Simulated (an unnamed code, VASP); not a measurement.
# Mo (310) in two plane-wave programs, part 2 of 2

Wanted: the spread between two codes on one cell, functional and k mesh. The cell is taken from a series of runs on this material, whose earlier steps may have relaxed, scaled, displaced or heated it; both programs get it as it stands.

VASP 6.6.1 and the unnamed code.

So far: The structure; the unnamed code: single point, LDA.

## (3) VASP: single point, LDA

Level of this step: LDA; plane waves and PAW (Mo_sv) (VASP).

The same cell, functional (in two slightly different forms), mesh and smearing now go to VASP, with its own data sets.

Lines of VASP's logs that name or quote its potential files are left out.

INCAR

```
SYSTEM = Mo
PREC = Accurate
ENCUT = 400
EDIFF = 1E-06
NELM = 120
ISMEAR = -1
SIGMA = 0.05
LREAL = .FALSE.
ALGO = Normal
GGA = PW92
NBANDS = 86
LASPH = .TRUE.
LORBIT = 11
LWAVE = .FALSE.
LCHARG = .FALSE.
ISIF = 2
LDIPOL = .TRUE.
IDIPOL = 3
DIPOL = 0.5 0.5 0.496
LVHAR = .TRUE.
GGA_COMPAT = .FALSE.
NELMDL = -8
KPAR = 2
```

POSCAR

```
Mo
1.0
    3.1500000000      0.0000000000      0.0000000000
   -1.5750000000      4.9805873100      0.0000000000
    0.0000000000      0.0000000000     25.9650571666
Mo
10
Direct
    0.9000000000      0.8000000000      0.3273630382
    0.2000000000      0.4000000000      0.3657268075
    0.5000000000      0.0000000000      0.4040905768
    0.7981412003      0.5962175920      0.4382956279
    0.0971109140      0.1941551431      0.4775089823
    0.3984702260      0.7959846452      0.5155849250
    0.6994667453      0.3986794417      0.5509766746
    0.9962564630      0.9922240493      0.5910444352
    0.2933654615      0.5862664624      0.6275646360
    0.6085913697      0.2173289219      0.6559527057
```

KPOINTS

```
Automatic mesh
0
Gamma
20 12 1
0 0 0
```

Potentials, in the order of the species: Mo_sv (LDA family, release 64).

The run is started by

```sh
$ mpirun -np 2 vasp_std
```

Numbers of over 12 decimals in the logs are rounded to 6 here.

Log:

```text
[banner, memory and clock lines left out]
running    2 mpi-ranks, on    1 nodes
 distrk:  each k-point on    1 cores,    2 groups
 distr:  one band on    1 cores,    1 groups

 POSCAR found type information on POSCAR Mo
 POSCAR found :  1 types and      10 ions
|                                                                             |
|               ----> ADVICE to this user running VASP <----                  |
|                                                                             |
|     You enforced a specific xc type in the INCAR file but a different       |
|     [... a line on the potential file left out ...]
|     I HOPE YOU KNOW WHAT YOU ARE DOING!                                     |
|                                                                             |

 LDA part: xc-table for (Slater(with rela. corr.)+PW92), standard interpolation
|                                                                             |
|           W    W    AA    RRRRR   N    N  II  N    N   GGGG   !!!           |
|           W    W   A  A   R    R  NN   N  II  NN   N  G    G  !!!           |
|           W    W  A    A  R    R  N N  N  II  N N  N  G       !!!           |
|           W WW W  AAAAAA  RRRRR   N  N N  II  N  N N  G  GGG   !            |
|           WW  WW  A    A  R   R   N   NN  II  N   NN  G    G                |
|           W    W  A    A  R    R  N    N  II  N    N   GGGG   !!!           |
|                                                                             |
|     Your reciprocal lattice and k-lattice belong to different lattice       |
|     classes:                                                                |
|                                                                             |
|        The reciprocal lattice is base centered orthorhombic,                |
|        whereas your k-lattice is simple monoclinic.                         |
|                                                                             |
|     Results are often still useful ...                                      |
|                                                                             |

 POSCAR, INCAR and KPOINTS ok, starting setup
 FFT: planning ... GRIDC
 FFT: planning ... GRID_SOFT
 FFT: planning ... GRID
 WAVECAR not read
 entering main loop
       N       E                     dE             d eps       ncg     rms          rms(c)
DAV:   1     0.143152147844E+04    0.14315E+04   -0.80909E+04 27088   0.124E+03
DAV:   2    -0.685268769707E+02   -0.15000E+04   -0.14560E+04 22942   0.443E+02
DAV:   3    -0.121970826055E+03   -0.53444E+02   -0.51388E+02 28430   0.728E+01
DAV:   4    -0.123615986091E+03   -0.16452E+01   -0.16073E+01 26680   0.986E+00
DAV:   5    -0.123675264768E+03   -0.59279E-01   -0.58728E-01 28222   0.158E+00
DAV:   6    -0.123677123942E+03   -0.18592E-02   -0.18485E-02 27024   0.242E-01
DAV:   7    -0.123677226864E+03   -0.10292E-03   -0.10260E-03 25288   0.443E-02
DAV:   8    -0.123677231405E+03   -0.45406E-05   -0.45315E-05 22456   0.858E-03    0.467E+01
DAV:   9    -0.144285996840E+03   -0.20609E+02   -0.12583E+02 29434   0.419E+01    0.393E+01
DAV:  10    -0.319634088345E+03   -0.17535E+03   -0.21498E+03 30158   0.946E+01    0.759E+01
DAV:  11    -0.146438121358E+03    0.17320E+03   -0.44875E+02 27152   0.536E+01    0.342E+01
DAV:  12    -0.118209675606E+03    0.28228E+02   -0.26684E+02 30178   0.367E+01    0.186E+01
DAV:  13    -0.116022572858E+03    0.21871E+01   -0.88022E+01 27928   0.236E+01    0.122E+01
DAV:  14    -0.115011071222E+03    0.10115E+01   -0.23014E+01 27800   0.138E+01    0.960E+00
[...]
DAV:  33    -0.113925332783E+03   -0.18810E-04   -0.25384E-06 16326   0.685E-03    0.782E-03
DAV:  34    -0.113925349170E+03   -0.16387E-04   -0.44520E-06 16488   0.651E-03    0.565E-03
DAV:  35    -0.113925360557E+03   -0.11387E-04   -0.91322E-07 15848   0.387E-03    0.508E-03
DAV:  36    -0.113925379477E+03   -0.18920E-04   -0.25624E-06 16018   0.455E-03    0.193E-03
DAV:  37    -0.113925388100E+03   -0.86226E-05   -0.78417E-07 15470   0.180E-03    0.977E-04
DAV:  38    -0.113925393293E+03   -0.51932E-05   -0.40405E-07 14698   0.130E-03    0.558E-04
DAV:  39    -0.113925395358E+03   -0.20651E-05   -0.16251E-07 13770   0.105E-03    0.580E-04
DAV:  40    -0.113925395869E+03   -0.51135E-06   -0.60299E-08 12720   0.634E-04
   1 F= -.11392540E+03 E0= -.11389115E+03  d E =-.685012E-01
```

Hardware: 2 MPI ranks of AMD EPYC 9R45 (Zen 5), shared host.

Parts of OUTCAR (step 3):

```text
ion  position               nearest neighbor table
   1  0.900  0.800  0.327-   2 2.73   2 2.73   3 2.73   3 2.73   4 3.05   2 3.15
   2  0.200  0.400  0.366-   4 2.64   4 2.64   3 2.73   3 2.73   1 2.73   1 2.73   5 3.08   3 3.15
                             1 3.15
   3  0.500  0.000  0.404-   5 2.66   5 2.66   4 2.70   4 2.70   2 2.73   2 2.73   1 2.73   1 2.73
                             6 3.07   4 3.10   2 3.15
   4  0.798  0.596  0.438-   2 2.64   2 2.64   3 2.70   3 2.70   6 2.74   6 2.74   5 2.74   5 2.74
                             1 3.05   7 3.09   3 3.10   5 3.15
   5  0.097  0.194  0.478-   3 2.66   3 2.66   7 2.68   7 2.68   6 2.72   6 2.72   4 2.74   4 2.74
                             2 3.08   8 3.11   4 3.15   6 3.16
   6  0.398  0.796  0.516-   7 2.69   7 2.69   8 2.70   8 2.70   5 2.72   5 2.72   4 2.74   4 2.74
                             3 3.07   9 3.09   7 3.14   5 3.16
   7  0.699  0.399  0.551-   5 2.68   5 2.68   6 2.69   6 2.69   9 2.70   9 2.70   8 2.77   8 2.77
                            10 2.87   4 3.09   8 3.13   6 3.14
   8  0.996  0.992  0.591-  10 2.56  10 2.57   6 2.70   6 2.70   9 2.73   9 2.73   7 2.77   7 2.77
                             9 3.11   5 3.11   7 3.13
   9  0.293  0.586  0.628-  10 2.53  10 2.53   7 2.70   7 2.70   8 2.73   8 2.73   6 3.09   8 3.11
                            10 3.23
  10  0.609  0.217  0.656-   9 2.53   9 2.53   8 2.56   8 2.57   7 2.87   9 3.23

  LATTYP: Found a base centered orthorhombic cell.
 ALAT       =     3.1500000000
 B/A-ratio  =     3.1622776571
 C/A-ratio  =     8.2428752910

 Subroutine GETGRP returns: Found  1 space group operations
 (whereof  1 operations were pure point group operations)

The static configuration has the point symmetry C_1 .

 Found    122 irreducible k-points:

   k-points           NKPTS =    122   k-points in BZ     NKDIM =    122   number of bands    NBANDS=     86

   dimension x,y,z NGX =    24 NGY =   36 NGZ =  180
   dimension x,y,z NGXF=    48 NGYF=   72 NGZF=  360

   ENCUT  =  400.0 eV  29.40 Ry    5.42 a.u.   5.14  8.52 42.34*2*pi/ulx,y,z

   NELECT =     140.0000    total number of electrons

 k-points in reciprocal lattice and weights: Automatic mesh
   0.00000000  0.00000000  0.00000000       0.004
   0.05000000  0.00000000  0.00000000       0.008
   0.10000000  0.00000000  0.00000000       0.008
   0.15000000  0.00000000  0.00000000       0.008
   0.20000000  0.00000000  0.00000000       0.008
   0.25000000  0.00000000  0.00000000       0.008
   0.30000000  0.00000000  0.00000000       0.008
   0.35000000  0.00000000  0.00000000       0.008
   0.40000000  0.00000000  0.00000000       0.008
[...]
0.45000000  0.50000000  0.00000000       0.008
   0.50000000  0.50000000  0.00000000       0.004

 dipolmoment           0.000000      0.000000      0.008409 electrons x Angstroem

 average (electrostatic) potential at core
       1 -79.3699       2 -79.3984       3 -79.4971       4 -79.4983       5 -79.4604
       6 -79.4564       7 -79.4890       8 -79.5108       9 -79.3844      10 -79.2780

 E-fermi :   2.2466

 k-point     1 :       0.0000    0.0000    0.0000
  band No.  band energies     occupation
    ...
     68       1.6365      1.99999
     69       1.8946      1.99825
     70       1.9915      1.98790
     71       2.0187      1.97926
     72       2.2285      1.17856
     73       2.3798      0.13024
     74       2.5108      0.01009
     75       2.6761      0.00037
     76       2.7513      0.00008
     77       2.8722      0.00001
    ...

 k-point     2 :       0.0500    0.0000    0.0000
  band No.  band energies     occupation
    ...
     69       1.8959      1.99820
     70       1.9591      1.99365
     71       2.0464      1.96417
     72       2.2487      0.97933
     73       2.2707      0.76365
     74       2.4626      0.02625
     75       2.7063      0.00020
     76       2.7719      0.00005
     77       2.9079      0.00000
     78       2.9664      0.00000
    ...

 k-point     3 :       0.1000    0.0000    0.0000
  band No.  band energies     occupation
    ...
     68       1.5337      2.00000
     69       1.7403      1.99992
     70       1.9029      1.99793
     71       2.1248      1.83911
     72       2.2336      1.12872
     73       2.3886      0.11037
     74       2.4888      0.01561
     75       2.7043      0.00021
     76       2.7476      0.00009
     77       2.8722      0.00001
    ...

  Total      -13.8251268    -14.2870706     -4.3196665      0.0011959      0.2623108      0.0035678
  in kB      -54.3750050    -56.1918561    -16.9894924      0.0047034      1.0316832      0.0140324
  external PRESSURE =     -42.5187845 kB  Pullay stress =       0.0000000 kB

  energy-cutoff  :      400.00
  volume of cell :      407.36
      direct lattice vectors                 reciprocal lattice vectors
     3.150000000  0.000000000  0.000000000     0.317460317  0.100389767  0.000000000
    -1.575000000  4.980587310  0.000000000     0.000000000  0.200779534  0.000000000
     0.000000000  0.000000000 25.965057167     0.000000000  0.000000000  0.038513299

 POSITION                                       TOTAL-FORCE (eV/Angst)
 -----------------------------------------------------------------------------------
      1.57500      3.98447      8.50000        -0.001717     -0.413516      2.354107
      0.00000      1.99223      9.49612         0.001526      0.575810     -0.670628
      1.57500      0.00000     10.49223         0.001081     -0.178743     -1.761564
      1.57510      2.96951     11.38037         0.001524      0.017907      0.012511
      0.00011      0.96701     12.39855         0.002750      0.010499     -0.026403
      0.00151      3.96447     13.38719        -0.009282      0.002925      0.026814
      1.57540      1.98566     14.30614         0.002240     -0.020779     -0.002139
      1.57545      4.94186     15.34650         0.000824     -0.026229     -0.017773
      0.00073      2.91995     16.29475        -0.003273      0.044216      0.038326
      1.57477      1.08243     17.03185         0.004326     -0.012091      0.046750
 -----------------------------------------------------------------------------------
    total drift:                               -0.000017     -0.000321     -0.000583

  FREE ENERGIE OF THE ION-ELECTRON SYSTEM (eV)
  ---------------------------------------------------
  free  energy   TOTEN  =      -113.9253958692 eV

  energy  without entropy=     -113.8568946967  energy(sigma->0) =     -113.89114528

 vacuum level on the upper side and lower side of the slab         6.482         6.384

 total charge
# of ion       s       p       d       tot
------------------------------------------
    1        2.358   6.061   3.913  12.332
    2        2.375   6.149   3.925  12.448
    3        2.399   6.203   3.960  12.561
    4        2.391   6.216   3.966  12.573
    5        2.394   6.214   3.991  12.598
    6        2.389   6.210   3.976  12.575
    7        2.392   6.222   3.972  12.586
    8        2.401   6.203   4.002  12.607
    9        2.388   6.156   4.008  12.552
   10        2.407   6.097   4.093  12.597
--------------------------------------------------
tot         23.894  61.731  39.804 125.429

[... 3 further parts left out ...]
```

## (4) Side by side

Known differences besides the potentials themselves: the cutoff is 420 eV in the unnamed code and 400 eV in VASP; VASP's log shows a relativistic correction to its local exchange, the unnamed code's none. Total energies have different zeros and are not compared.

Both answers:

| quantity | unnamed code | VASP | difference |
| --- | --- | --- | --- |
| work function, lower of the two faces (eV) | 4.14 | 4.14 | +0.01 |
| work function, higher of the two faces (eV) | 4.24 | 4.24 | +0.01 |

Where the cell holds vacuum, a pressure given here is an average over it and none of the material.

## (5) What came out

| Item | Value |
| --- | --- |
| difference in work function, higher of the two faces (single point, LDA) | 0.0059 eV |

In words: The difference in work function, higher of the two faces is 0.0059 eV (single point, LDA). How closely two codes agree says nothing of how well the functional describes the real material.

[Lines on the potential files, build, host, timing and source positions are cut from VASP's logs without a mark.]

[Logs are printed without paths, hosts, clocks, repeated set-up lines and the standing remarks that a program may print on its own settings, such as how far it seeks lower states.]

[Hosts, paths, dates, database ids (printed as entryN), source tags and the programs' standing remarks are cut or masked in the printed files.]

[VASP runs that did not converge can be left out without a line of their own.]
